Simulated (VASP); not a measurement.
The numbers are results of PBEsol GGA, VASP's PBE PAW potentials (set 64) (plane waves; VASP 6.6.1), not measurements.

VASP input:

KPOINTS:
```
Automatic
0
Gamma
7 7 7
```

POSCAR:
```
InP
1.0
  0.0000000000   2.9350000000   2.9350000000
  2.9350000000   0.0000000000   2.9350000000
  2.9350000000   2.9350000000   0.0000000000
In P
1 1
Direct
  0.0000000000   0.0000000000   0.0000000000
  0.7500000000   0.7500000000   0.7500000000
```

**INCAR**
```
SYSTEM=InP
PREC=Accurate; ENCUT=480; LREAL=F
LASPH=T
EDIFF=1E-6; NELM=100; ALGO=Normal
LMAXMIX=4
ISMEAR=0; SIGMA=0.05
GGA=PS
IBRION=2; NSW=60; ISIF=3
EDIFFG=-0.01
LWAVE=F; LCHARG=F
```

POTCAR, in this order: In_d P (PBE.64 set). Program: vasp_std.

Output

### OUTCAR
```
 ion  position               nearest neighbor table
   1  0.000  0.000  0.000-   2 2.54   2 2.54   2 2.54   2 2.54
   2  0.750  0.750  0.750-   1 2.54   1 2.54   1 2.54   1 2.54
  LATTYP: Found a face centered cubic cell.
 ALAT       =     5.8700000000
 Subroutine PRICEL returns:
 Original cell was already a primitive cell.
 Subroutine GETGRP returns: Found 24 space group operations
The static configuration has the point symmetry T_d .
The dynamic configuration has the point symmetry T_d .
 Subroutine INISYM returns: Found 24 space group operations
 Subroutine IBZKPT returns following result:
 Found     20 irreducible k-points:

 Following reciprocal coordinates:
            Coordinates               Weight
  0.000000  0.000000  0.000000      1.000000
  0.142857  0.000000  0.000000      8.000000
  0.285714  0.000000  0.000000      8.000000
  0.428571  0.000000  0.000000      8.000000
  0.142857  0.142857  0.000000      6.000000
  0.285714  0.142857  0.000000     24.000000
  0.428571  0.142857  0.000000     24.000000
 -0.428571  0.142857  0.000000     24.000000
 -0.285714  0.142857  0.000000     24.000000
 -0.142857  0.142857  0.000000     12.000000
  0.285714  0.285714  0.000000      6.000000
  0.428571  0.285714  0.000000     24.000000
 -0.428571  0.285714  0.000000     24.000000
 -0.285714  0.285714  0.000000     12.000000
  0.428571  0.428571  0.000000      6.000000
 -0.428571  0.428571  0.000000     12.000000
  0.428571  0.285714  0.142857     24.000000
 -0.428571  0.285714  0.142857     48.000000
 -0.428571  0.428571  0.142857     24.000000
 -0.285714  0.428571  0.142857     24.000000
   k-points           NKPTS =     20   k-points in BZ     NKDIM =     20   number of bands    NBANDS=     13
   number of dos      NEDOS =    301   number of ions     NIONS =      2
   total plane-waves  NPLWV =  27000
   dimension x,y,z NGX =    30 NGY =   30 NGZ =   30
   dimension x,y,z NGXF=    60 NGYF=   60 NGZF=   60
   ions per type =               1   1
   PREC   = accura    normal or accurate (medium, high low for compatibility)
   ISTART =      0    job   : 0-new  1-cont  2-samecut
   ICHARG =      2    charge: 1-file 2-atom 10-const
   ISPIN  =      1    spin polarized calculation?
   LNONCOLLINEAR =      F non collinear calculations
   LSORBIT =      F    spin-orbit coupling
   INIWAV =      1    electr: 0-lowe 1-rand  2-diag
   ENCUT  =  480.0 eV  35.28 Ry    5.94 a.u.   7.41  7.41  7.41*2*pi/ulx,y,z
   NELM   =    100;   NELMIN=  2; NELMDL= -5     # of ELM steps
   EDIFF  = 0.1E-05   stopping-criterion for ELM
   LREAL  =      F    real-space projection
   NLSPLINE    = F    spline interpolate recip. space projectors
   LMAXMIX     =    4 max onsite mixed and CHGCAR
   VOSKOWN=      0    Vosko Wilk Nusair interpolation
   EDIFFG = -.1E-01   stopping-criterion for IOM
   NSW    =     60    number of steps for IOM
   NBLOCK =      1;   KBLOCK =     60    inner block; outer block
   IBRION =      2    ionic relax: 0-MD 1-quasi-New 2-CG
   NFREE  =      1    steps in history (QN), initial steepest desc. (CG)
   ISIF   =      3    stress and relaxation
   ISYM   =      2    0-nonsym 1-usesym 2-fastsym
   TEIN   =    0.0    initial temperature
   TEBEG  =    0.0;   TEEND  =   0.0 temperature during run
   SMASS  =  -3.00    Nose mass-parameter (am)
   PSTRESS=    0.0 pullay stress
   NELECT =      18.0000    total number of electrons
   EFERMI =   0.00;   METHOD = LEGACY
   ISMEAR =     0;   SIGMA  =   0.05  broadening in eV -4-tet -1-fermi 0-gaus
   IALGO  =     38    algorithm
   LDIAG  =      T    sub-space diagonalisation (order eigenvalues)
   IMIX   =      4    mixing-type and parameters
     AMIX     =   0.40;   BMIX     =  1.00
     AMIX_MAG =   1.60;   BMIX_MAG =  1.00
...
```

**OSZICAR**
```
       N       E                     dE             d eps       ncg     rms          rms(c)
DAV:   1     0.107758127749E+03    0.10776E+03   -0.82164E+03   525   0.145E+03
DAV:   2    -0.206967698192E+01   -0.10983E+03   -0.10601E+03   545   0.320E+02
DAV:   3    -0.935216704075E+01   -0.72825E+01   -0.72278E+01   695   0.864E+01
DAV:   4    -0.954900597870E+01   -0.19684E+00   -0.19672E+00   647   0.161E+01
DAV:   5    -0.955667861130E+01   -0.76726E-02   -0.76724E-02   747   0.250E+00    0.543E+00
DAV:   6    -0.918752723253E+01    0.36915E+00   -0.69193E-01   786   0.164E+01    0.323E+00
DAV:   7    -0.915384333235E+01    0.33684E-01   -0.17309E-01   708   0.414E+00    0.111E+00
DAV:   8    -0.915106712329E+01    0.27762E-02   -0.15706E-02   694   0.180E+00    0.356E-01
DAV:   9    -0.915125001549E+01   -0.18289E-03   -0.17100E-03   658   0.648E-01    0.172E-01
DAV:  10    -0.915127196881E+01   -0.21953E-04   -0.17176E-04   729   0.114E-01    0.113E-01
DAV:  11    -0.915129370936E+01   -0.21741E-04   -0.29909E-05   611   0.616E-02    0.154E-02
DAV:  12    -0.915129429763E+01   -0.58828E-06   -0.11249E-05   658   0.695E-02    0.169E-02
DAV:  13    -0.915129429810E+01   -0.46202E-09   -0.71637E-07   320   0.852E-03
   1 F= -.91512943E+01 E0= -.91512943E+01  d E =-.915129E+01
       N       E                     dE             d eps       ncg     rms          rms(c)
DAV:   1    -0.915773239815E+01   -0.64381E-02   -0.15935E-01   650   0.898E+00    0.524E-01
DAV:   2    -0.915237238673E+01    0.53600E-02   -0.11299E-02   660   0.274E+00    0.184E-01
DAV:   3    -0.915145934141E+01    0.91305E-03   -0.28515E-03   675   0.126E+00    0.106E-01
DAV:   4    -0.915145377848E+01    0.55629E-05   -0.12450E-04   555   0.121E-01    0.785E-02
DAV:   5    -0.915143058483E+01    0.23194E-04   -0.14449E-05   704   0.410E-02    0.309E-02
DAV:   6    -0.915142604707E+01    0.45378E-05   -0.57669E-06   790   0.282E-02    0.671E-03
DAV:   7    -0.915142660919E+01   -0.56212E-06   -0.56709E-07   310   0.118E-02
   2 F= -.91514266E+01 E0= -.91514266E+01  d E =-.132311E-03
       N       E                     dE             d eps       ncg     rms          rms(c)
DAV:   1    -0.915219450624E+01   -0.76846E-03   -0.18113E-02   650   0.300E+00    0.179E-01
DAV:   2    -0.915157426863E+01    0.62024E-03   -0.13140E-03   665   0.945E-01    0.620E-02
DAV:   3    -0.915147290703E+01    0.10136E-03   -0.31816E-04   675   0.421E-01    0.359E-02
DAV:   4    -0.915147330726E+01   -0.40023E-06   -0.13807E-05   545   0.399E-02    0.264E-02
DAV:   5    -0.915147344508E+01   -0.13782E-06   -0.14897E-06   498   0.141E-02
   3 F= -.91514734E+01 E0= -.91514734E+01  d E =-.179147E-03
```

**OUTCAR**
```
------------------------ aborting loop because EDIFF is reached ----------------------------------------
  FORCE on cell =-STRESS in cart. coord.  units (eV):
  Direction    XX          YY          ZZ          XY          YZ          ZX
  --------------------------------------------------------------------------------------
  Total        0.0009059      0.0009059      0.0009059     -0.0000000      0.0000000     -0.0000000
  in kB        0.0285857      0.0285857      0.0285857     -0.0000000      0.0000000     -0.0000000
  external PRESSURE =       0.0285857 kB  Pullay stress =       0.0000000 kB
  volume of cell :       50.77
      direct lattice vectors                 reciprocal lattice vectors
     0.000000000  2.939046630  2.939046630    -0.170123194  0.170123194  0.170123194
     2.939046630 -0.000000000  2.939046630     0.170123194 -0.170123194  0.170123194
     2.939046630  2.939046630  0.000000000     0.170123194  0.170123194 -0.170123194
  FREE ENERGIE OF THE ION-ELECTRON SYSTEM (eV)
  ---------------------------------------------------
  free  energy   TOTEN  =        -9.1514734451 eV

  energy  without entropy=       -9.1514734451  energy(sigma->0) =       -9.15147345

 reached required accuracy - stopping structural energy minimisation
```
(Selected blocks of OUTCAR.)

### CONTCAR
```
InP
   1.00000000000000
     0.0000000000000000    2.9390466295905475    2.9390466295905475
     2.9390466295905475   -0.0000000000000000    2.9390466295905475
     2.9390466295905475    2.9390466295905475    0.0000000000000000
  In              P
     1     1
Direct
     0.0000000000000000    0.0000000000000000    0.0000000000000000
     0.7500000000000000    0.7500000000000000    0.7500000000000000
```

The compound is InP in the zinc blende structure. This run relaxes it. Symmetry was kept, so distortions that lower it aren't found.
